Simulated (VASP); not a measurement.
Consider the following.

```
CELL_PARAMETERS angstrom
      1.62347    -2.81194     0.00000
      1.62347     2.81194     0.00000
      0.00000     0.00000     5.20979
ATOMIC_POSITIONS crystal
  Zn 0.66667 0.33333 0.50030
  Zn 0.33333 0.66667 0.00030
  O  0.66667 0.33333 0.88170
  O  0.33333 0.66667 0.38170
```

These are r2SCAN meta-GGA, VASP's PBE PAW potentials (set 64) (plane waves; VASP 6.6.1) values and carry that method's errors. Numerical set-up: 600 eV cut-off, 12×12×6 Γ-centred mesh, Gaussian smearing of 0.050 eV, potentials Zn O.

Each row applies one change to this cell, which was relaxed at other settings and keeps the small stress of the first row; at a fixed cut-off the stress holds a Pulay part, so it need not integrate to ΔE exactly. Stress is in GPa, positive when the cell is compressed; gaps are those on the k-mesh, and 0.00 means metallic.

```csv
change,ΔE (meV/atom),σxx,σyy,σzz,"largest shear component, with its sign (GPa)",gap (eV)
none,0.0,-0.32,-0.32,-0.30,0.00,1.23
uniaxial strain of +0.5 % along z with the ions relaxed,0.0,-1.04,-1.04,-0.98,0.00,1.22
uniaxial strain of -0.5 % along z with the ions relaxed,0.2,0.12,0.12,1.03,0.00,1.24
uniaxial strain of +1.0 % along z with the ions relaxed,0.5,-1.61,-1.61,-2.00,0.00,1.20
uniaxial strain of -1.0 % along z with the ions relaxed,0.9,0.71,0.71,2.11,0.00,1.26
uniaxial strain of +1.5 % along z with the ions relaxed,1.3,-2.12,-2.12,-3.14,0.00,1.19
uniaxial strain of -1.5 % along z with the ions relaxed,2.0,1.34,1.34,3.19,0.00,1.27
uniaxial strain of +2.0 % along z with the ions relaxed,[?],[?],[?],[?],[?],[?]
uniaxial strain of -2.0 % along z with the ions relaxed,3.5,1.97,1.97,4.34,0.00,1.28
uniaxial strain of +2.5 % along z with the ions relaxed,4.5,-3.05,-3.05,-5.41,0.00,1.16
uniaxial strain of -2.5 % along z with the ions relaxed,5.4,2.63,2.63,5.49,0.00,1.29
uniaxial strain of +3.0 % along z with the ions relaxed,[?],[?],[?],[?],[?],[?]
uniaxial strain of -3.0 % along z with the ions relaxed,7.9,3.46,3.46,6.29,0.00,1.31
```

### Question
Complete the blanks.

### Answer

- uniaxial strain of +3.0 % along z with the ions relaxed, ΔE (meV/atom): 6.6
- uniaxial strain of +3.0 % along z with the ions relaxed, σxx: -3.50
- uniaxial strain of +3.0 % along z with the ions relaxed, σyy: -3.50
- uniaxial strain of +3.0 % along z with the ions relaxed, σzz: -6.54
- uniaxial strain of +3.0 % along z with the ions relaxed, largest shear component, with its sign (GPa): 0.00
- uniaxial strain of +3.0 % along z with the ions relaxed, gap (eV): 1.14
- uniaxial strain of +2.0 % along z with the ions relaxed, ΔE (meV/atom): 2.6
- uniaxial strain of +2.0 % along z with the ions relaxed, σxx: -2.60
- uniaxial strain of +2.0 % along z with the ions relaxed, σyy: -2.60
- uniaxial strain of +2.0 % along z with the ions relaxed, σzz: -4.31
- uniaxial strain of +2.0 % along z with the ions relaxed, largest shear component, with its sign (GPa): 0.00
- uniaxial strain of +2.0 % along z with the ions relaxed, gap (eV): 1.17

Failed runs are left out, and for metals the shear rows, which the mesh's noise covers.

The compound is ZnO in the wurtzite structure.
